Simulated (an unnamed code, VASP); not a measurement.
## C (V_C): VASP beside the unnamed code

One calculation is typed for both programs; each brings its own data sets. How far apart do they land? The cell is taken from a series of runs on this material, whose earlier steps may have relaxed, scaled, displaced or heated it; both programs get it as it stands.

Method: plane waves, with VASP 6.6.1 beside it; PBE0 form with 17 % exact exchange, in the unnamed code.

In doubt: a hybrid run on one k-point, which bears on gaps, levels and energies.

### 1. The structure

The cell holds 31 atoms: 31 C. Cell: a = 6.186 Å, b = 6.186 Å, c = 6.186 Å, α = 109.5°, β = 109.5°, γ = 109.5°. It derives from C (C (Fd-3m)). Nearest the centre at fractional (0.250, 0.250, 0.250): C1 at 1.65 Å, C7 at 1.66 Å, C10 at 1.67 Å, C6 at 1.67 Å, C17 at 2.47 Å, C20 at 2.48 Å, C25 at 2.48 Å, C19 at 2.48 Å. The cell carries charge −2.

Structure file:

```xyz
31
Lattice="-3.5716 3.5716 3.5716 3.5716 -3.5716 3.5716 3.5716 3.5716 -3.5716" Properties=species:S:1:pos:R:3 pbc="T T T"
C     3.5529    3.4917    3.4837
C     3.5903    1.7985   -1.7897
C     3.5552    0.0363    0.0282
C     3.5903   -1.7817    1.7905
C     5.3831    0.0362    1.7583
C     1.8141    1.8828   -0.0882
C     1.8141   -0.0802    1.8746
C     1.8115   -1.8051    3.5997
C     0.0188    3.5758    0.0048
C    -0.0192    1.8830    1.8749
C     0.0188    0.0129    3.5677
C     3.5550    1.7666    1.7584
C     1.7763    0.0128    5.3620
C    -1.7952    1.7984    3.5763
C     1.7764    3.5757    1.7819
C     1.7764    1.7898    3.5676
C     2.7215    2.7079   -2.6976
C     2.6453    0.9206   -0.8717
C     2.6453   -0.8637    0.9125
C     2.7214   -2.6894    2.6999
C     0.9294    2.7110   -0.9164
C     0.9293   -0.9083    2.7029
C     4.4691    0.9014    0.8933
C    -0.8502    2.6664    0.9125
C    -0.8502    0.9206    2.6583
C     2.6452    2.6664    0.8740
C     2.6452    0.8821    2.6582
C     4.4373    2.6633    2.6553
C     0.8976    4.4729    0.8933
C     0.8658    2.7110    2.7029
C     0.8975    0.9014    4.4648
```

### 2. The unnamed code: single point, PBE0 form with 17 % exact exchange

The unnamed code runs on its default PAW (the set named soft_2) files.

A single point takes one fixed geometry, so differences don't come from the geometry; what else differs is listed under the comparison.

The input, input.yaml:

```yaml
crystal:
  checkpoint: "../qm2.relax.run"
  host: checkpoint
total_charge: -2
basis:
  ecutwfc: 420
  xc_grid: 2
hamiltonian:
  xc: { preset: pbe0, exx: 0.17 }
kpoints:
  mp_grid: { grid: [1, 1, 1] }
scf:
  occupations: { method: fermi_dirac, width: 0.01 }
  max_iter: 60
output:
  forces: true
  charged_corrections:
    epsilon: 5.87
    static_epsilon: 5.87
    defect_position: [0.25, 0.25, 0.25]
  eigenvalues: true
  eigenstates: { localisation: true }
  populations: true
checkpoint:
  read: "../qm2.relax.run"
  write: "../qm2.hyb.run"
  compress: false
  write_wavefunctions: false
  write_every: 100000
```

On the command line:

```console
dft run input.yaml --threads 4 --pin off --max-ram 9420MiB --backend cpu --events-out ev --progress --plain --runs-dir out
```

Numbers of over 12 decimals in the logs are rounded to 6 here.

Log:

```text
Warning: checkpoint.read: hamiltonian.xc differs: saved pbe, current {"exchange":"pbe","correlation":"pbe","exx":{"coeff":0.17,"omega":null}}; the SCF iterates under this deck's functional from the saved state
crystal.checkpoint: the structure is that of <dir>, a `relax` run, at its step 7: its result, under pbe at a charge of -2 e; 31 atoms read, 0 with a starting moment; this deck's functional is {"exchange":"pbe","correlation":"pbe","exx":{"coeff":0.17,"omega":null}}; crystal.structure_sha256 for this input is
Engine: dft, aarch64-unknown-linux-gnu
Pseudopotentials: kind: paw
Pseudopotential: C, paw, valence charge 4, recommended cutoff 420 eV (normal), C.paw
Functional definition: unnamed
  parameter a_1 = 0.17
  exchange = (1 - a_1)*pbe_x + a_1*exact_x
  correlation = pbe_c
Crystal: 31 atoms, lattice volume = 182.236 Å³
Basis set: ecut = 420 eV, 3559 PW (Γ), exchange–correlation on 90×90×90 points (8 copies of the dense FFT grid, shifted against one another)
Bands: 94, of which v1, the nominal top of the filled ones, is band 63 counted from 1 (62 counted from 0)
Symmetry: 1 space group operations
Space group: P1 (ITA 1), of the structure as read, at distance tolerance 5.7e-5 Å
k-points: 1
Non-local potential: C, projectors of the file, l = 0: 2, l = 1: 2, l = 2: 1
PAW form: soft (Blöchl's): semilocal exchange-correlation on the pseudo side does not see the compensation charge
PAW frozen core: C, regenerated for the run's functional, and the local potential with it (the file was generated under x = pbe(κ = 0.804, μ = 0.219515), c = pbe(β = 0.066725))
PAW one-centre angular grid: C, 110 points (default); XC on 64 Gauss nodes
Initial density: read from a saved state, or passed on in memory by an earlier SCF of this step, an earlier step, the calling program or the single point that the run made first
Initial wavefunctions: pseudopotential atomic-orbital guess
Functional: x = pbe(κ = 0.804, μ = 0.219515), c = pbe(β = 0.066725), warm-up for x = 0.83 pbe(κ = 0.804, μ = 0.219515) + 0.17 exact, c = pbe(β = 0.066725)
iter 1 solved again at ethr=1.69e-7 eV; its pass at ethr=1.00e-1 eV (dr2=2.13e-4 eV) is discarded
SCF iter   1: F=—  HF=-7735.349054 eV  |F-HF|=—  |Δ(HF+E_count)|=         —  Δρ=1.59e-4  dr2=2.68e-5  ethr=1.69e-7  ⟨swp⟩=12.0  Hψ=826  notcnv=0
preconditioner: auto → none  [insulator: Δε(μ)=0.355 eV  Ē_g=16.411 eV  σ=0.010 eV  W_gap=1.00  n_scr=54 (ndim 8)  ℏωp=30.9 eV  f_vac=0.000  D(μ)=0.00/eV (n_scr^D=0)]
SCF iter   2: F=-7735.349042 eV  HF=-7735.349044 eV  |F-HF|=1.99e-6  |Δ(HF+E_count)|=   1.05e-5  Δρ=6.05e-5  dr2=3.49e-6  ethr=2.13e-8  ⟨swp⟩=3.0  Hψ=158  notcnv=0
SCF 1 stopped early in 2 iterations: F = -7735.349042 eV  dr2 = 3.49e-6
  greatest PAW one-centre occupation: 0.650 electrons in one spin orbital (limit 2), on the C atom at site 22 (counted from 0), in its partial waves of l = 0
Initial density: handed on by an earlier stage of this run
Initial wavefunctions: those handed on with the density
Functional: x = 0.83 pbe(κ = 0.804, μ = 0.219515) + 0.17 exact, c = pbe(β = 0.066725)
Exchange kernel: α = 0.1700, full range, Wigner–Seitz truncation, v(0) = 1114.5159 eV·Å³, q-mesh 1×1×1, nearest image of the exchange supercell L = 6.19 Å, pair-density grid 25×25×25, without the augmentation charges, whose exchange is taken in its separable form (sized by the pseudopotential files, 36×36×36 at the most)
Frozen-core exchange: fock
SCF iter   1: F=—  HF=-7737.628586 eV  |F-HF|=—  |Δ(HF+E_count)|=         —  Δρ=7.16e-3  dr2=4.66e-2  ethr=2.77e-8  ⟨swp⟩=10.0  Hψ=617  notcnv=0
preconditioner: auto → none  [insulator: Δε(μ)=1.378 eV  Ē_g=18.554 eV  σ=0.010 eV  W_gap=1.00  n_scr=54 (ndim 8)  ℏωp=30.9 eV  f_vac=0.000  D(μ)=0.00/eV (n_scr^D=0)]
SCF iter   2: F=—  HF=-7737.611855 eV  |F-HF|=—  |Δ(HF+E_count)|=   1.67e-2  Δρ=3.03e-3  dr2=7.65e-3  ethr=2.77e-8  ⟨swp⟩=6.0  Hψ=383  notcnv=0
SCF iter   3: F=—  HF=-7737.624700 eV  |F-HF|=—  |Δ(HF+E_count)|=   1.28e-2  Δρ=1.30e-3  dr2=4.32e-3  ethr=2.77e-8  ⟨swp⟩=5.0  Hψ=369  notcnv=0
SCF iter   4: F=—  HF=-7737.624000 eV  |F-HF|=—  |Δ(HF+E_count)|=   7.00e-4  Δρ=8.53e-4  dr2=2.70e-3  ethr=2.77e-8  ⟨swp⟩=5.0  Hψ=350  notcnv=0
SCF iter   5: F=—  HF=-7737.623529 eV  |F-HF|=—  |Δ(HF+E_count)|=   4.71e-4  Δρ=3.21e-4  dr2=3.90e-4  ethr=2.77e-8  ⟨swp⟩=5.0  Hψ=266  notcnv=0
SCF iter   6: F=—  HF=-7737.623456 eV  |F-HF|=—  |Δ(HF+E_count)|=   7.31e-5  Δρ=1.13e-4  dr2=4.81e-5  ethr=2.77e-8  ⟨swp⟩=4.0  Hψ=210  notcnv=0
SCF iter   7: F=—  HF=-7737.623674 eV  |F-HF|=—  |Δ(HF+E_count)|=   2.18e-4  Δρ=1.33e-4  dr2=4.61e-5  ethr=1.26e-8  ⟨swp⟩=4.0  Hψ=230  notcnv=0
SCF iter   8: F=-7737.623663 eV  HF=-7737.623664 eV  |F-HF|=1.49e-6  |Δ(HF+E_count)|=   1.02e-5  Δρ=2.53e-5  dr2=3.20e-6  ethr=1.26e-8  ⟨swp⟩=3.0  Hψ=182  notcnv=0
SCF 2 stopped early in 8 iterations: F = -7737.623663 eV  dr2 = 3.20e-6
  Residual-converged pass: ⟨swp⟩=4.0  Hψ=222  notcnv=0  max |occ|·‖R‖ = 6.1e-6 eV (tolerance 6.7e-6 eV)  dr2=3.17e-6  dr2_onsite=1.49e-8  max |Δocc| = 0.0e0
  greatest PAW one-centre occupation: 0.652 electrons in one spin orbital (limit 2), on the C atom at site 22 (counted from 0), in its partial waves of l = 0
hybrid outer 1: dexx = +1.447e-2 eV, tail = 7.95e-6 eV
[...]
SCF iter   2: F=—  HF=-7737.623597 eV  |F-HF|=—  |Δ(HF+E_count)|=   2.55e-7  Δρ=4.55e-6  dr2=8.94e-8  ethr=1.27e-11  ⟨swp⟩=3.0  Hψ=358  notcnv=0
SCF iter   3: F=—  HF=-7737.623597 eV  |F-HF|=—  |Δ(HF+E_count)|=   2.73e-7  Δρ=8.37e-6  dr2=2.39e-7  ethr=1.26e-11  ⟨swp⟩=4.0  Hψ=234  notcnv=0
SCF iter   4: F=—  HF=-7737.623597 eV  |F-HF|=—  |Δ(HF+E_count)|=   1.95e-9  Δρ=8.31e-6  dr2=1.85e-7  ethr=1.26e-11  ⟨swp⟩=4.0  Hψ=206  notcnv=0
SCF iter   5: F=—  HF=-7737.623597 eV  |F-HF|=—  |Δ(HF+E_count)|=   4.72e-8  Δρ=9.73e-7  dr2=2.05e-8  ethr=1.26e-11  ⟨swp⟩=4.0  Hψ=225  notcnv=0
SCF iter   6: F=-7737.623597 eV  HF=-7737.623597 eV  |F-HF|=1.41e-9  |Δ(HF+E_count)|=   2.48e-8  Δρ=7.12e-7  dr2=4.82e-9  ethr=1.25e-12 (applied; sched 1.05e-12)  ⟨swp⟩=4.0  Hψ=229  notcnv=0
SCF 3 converged in 6 iterations: F = -7737.623597 eV  dr2 = 4.82e-9
  Residual-converged pass: ⟨swp⟩=2.0  Hψ=135  notcnv=0  max |occ|·‖R‖ = 1.4e-6 eV (tolerance 1.5e-6 eV)  dr2=4.82e-9  dr2_onsite=1.42e-11  max |Δocc| = 0.0e0
hybrid outer 2: dexx = +3.532e-7 eV, tail = 9.76e-9 eV, Δε = 6.24e-4 eV (about 2.81e-5 eV left of the loop's levels), ΔF = 1.30e-3 eV/Å (tail 2.58e-4)
WARN: the filled states extend beyond the cell (their overlap across the Brillouin zone is 0.111, against 0 in a metal and nearly 1 for localised states). With one k-point a hybrid's gap, moments and forces can then be wrong. Use a denser k-mesh, or a larger cell for a defect
hybrid SCF converged: 2 outer / 14 inner (+2 warm-up), last move |dexx| = 3.53e-7 eV, tail = 9.76e-9 eV
Stability not checked: this state was not tested for a lower state beside it, because the functional holds exact exchange (a hybrid, or Hartree-Fock), whose exchange loop this test does not read (fock_operator; see scf.lower_state_search)
Free energy (F): -7737.623597 eV
Frozen-core exchange: fock
Harris-Foulkes:  -7737.623597 eV  (|F-HF|=1.41e-9)
Internal energy: -7737.623597 eV  (E = F + TS)
E sigma→0 (E₀):  -7737.623597 eV
Fermi energy:    15.212034 eV
--- Per-component energies (eV) ---
  E_band       = 334.931982
  E_kinetic    = 2915.932009
  E_local      = -2130.225225  (includes V_loc(G=0)·N_el)
  E_nonlocal   = 823.562903
  E_hartree    = 498.046383
  E_xc         = -1297.914317
  E_vxc        = -1610.964422  (∫ρ·V_xc dr)
  E_exx        = -231.029488  (= α·E_x^exact, valence–valence)
  E_paw        = -3082.303412  (= ΣΔE_a)
  E_vpaw       = -197.407504  (= ΣTr[D̂ρ^β])
  E_aug_tail   = 0.000278  (compensation charges beyond the density's cutoff)
  E_ewald      = -5233.330145
  E_core_change = -0.362582  (= ΣΔE_core)
  E_smearing   = -0.000000  (= −TS)
  E_closure    = -0.000000  (closes the sum)
  E_deformation_potential = -41.614682  (in the stress; not in F)
  Σ components = -7737.623597   (vs F -7737.623597, Δ=-9.09e-13)
--- Forces (eV/Å), atoms counted from 1 ---
  atom   1  C      0.02235696    -0.02942319    -0.03207172
  atom   2  C     -0.00315967    -0.00587409     0.00833227
  atom   3  C      0.02024963    -0.00377788    -0.00391169
  atom   4  C     -0.00430361     0.01221070    -0.00620360
  atom   5  C     -0.01978729    -0.00241352     0.00554606
  atom   6  C     -0.02533845     0.02718132    -0.02605611
  atom   7  C     -0.02580026    -0.02553089     0.02838410
  atom   8  C     -0.02002195     0.00323954    -0.00315781
  atom   9  C     -0.00535702     0.00528150    -0.01148805
  atom  10  C      0.02960576     0.02574576     0.02562632
  atom  11  C     -0.00404493    -0.01279590     0.00452268
  atom  12  C      0.02236151     0.00212458     0.00352854
  atom  13  C      0.00669267    -0.01077395    -0.00559414
  atom  14  C      0.00514942    -0.00253650    -0.01041450
  atom  15  C      0.00326601     0.00604802     0.00947899
  atom  16  C      0.00427404     0.01398420     0.00678953
  atom  17  C     -0.04671539    -0.03493494     0.01295240
  atom  18  C      0.04559035    -0.01257356    -0.03522608
  atom  19  C      0.04484332    -0.03739528    -0.01218656
  atom  20  C     -0.04459435     0.01173150    -0.03476638
  atom  21  C      0.00557069     0.03111737    -0.03152342
  atom  22  C      0.00516027    -0.03082706     0.03264099
  atom  23  C     -0.00077858     0.00037207    -0.00101921
  atom  24  C     -0.04838834     0.03745522    -0.01120626
  atom  25  C     -0.04786427    -0.01293689     0.03527170
  atom  26  C      0.04723069     0.03548265     0.01092237
  atom  27  C      0.04725301     0.01129347     0.03624954
  atom  28  C     -0.00511809    -0.03162251    -0.03058024
  atom  29  C     -0.00090597    -0.00044571     0.00166363
  atom  30  C     -0.00743647     0.03205419     0.03293540
  atom  31  C      0.00002134    -0.00142214     0.00053757
  max |Σ_I F_I| component: 3.81e-5 eV/Å
--- Charged-cell corrections in eV (Makov–Payne, q = -2.000 e, ε = 5.870) ---
  F (periodic)     = -7737.623597  (uncorrected; the corrections below are reported, never added to it)
  E_corr1          = +2.499570  (monopole, q²α_M/2εL)
  F Makov-Payne    = -7735.124027  (F + E_corr1; no measured alignment; for a localised charge, not one spread in a band: unchecked)
  no potential alignment in this run, which stands beside a crystal: run the host's input off dft write-host-input, and read the two finished runs by dft place-levels (neither reads a slab, a wire or a sheet, whose cell leaves a vacuum)
--- Band table (eV) ---
  k-point 0: bands = [... 59 lower, 10.9097, 10.9100, 14.5173, 14.5176, 15.8996, 18.0246, 18.0784, 18.0785, ... 27 higher]
--- Löwdin populations: 31 sites ---
  site symbol       q [e]
     0      C      4.2418
     1      C      4.0231
     2      C      4.0244
     3      C      4.0231
     4      C      4.0244
     5      C      4.2418
     6      C      4.2417
     7      C      4.0244
     8      C      4.0231
     9      C      4.2419
    10      C      4.0231
    11      C      4.0244
    12      C      4.0231
    13      C      4.0231
    14      C      4.0231
    15      C      4.0232
    16      C      4.0102
    17      C      4.0101
    18      C      4.0101
    19      C      4.0102
    20      C      4.0060
    21      C      4.0060
    22      C      4.0182
    23      C      4.0101
    24      C      4.0101
    25      C      4.0101
    26      C      4.0101
    27      C      4.0060
    28      C      4.0208
    29      C      4.0059
    30      C      4.0208
  spilling = 0.004646 (of n_electrons = 126.000000)
```

Elapsed: 5.2 s, on 4 threads of Arm Neoverse V1, shared host; peak memory 0.48 GiB.

[end of part 1 of 2]

[Lines on the potential files, build, host, timing and source positions are cut from VASP's logs without a mark.]

[Logs are printed without paths, hosts, clocks, repeated set-up lines and the standing remarks that a program may print on its own settings, such as how far it seeks lower states.]

[Hosts, paths, dates, database ids (printed as entryN), source tags and the programs' standing remarks are cut or masked in the printed files.]

[VASP runs that did not converge can be left out without a line of their own.]
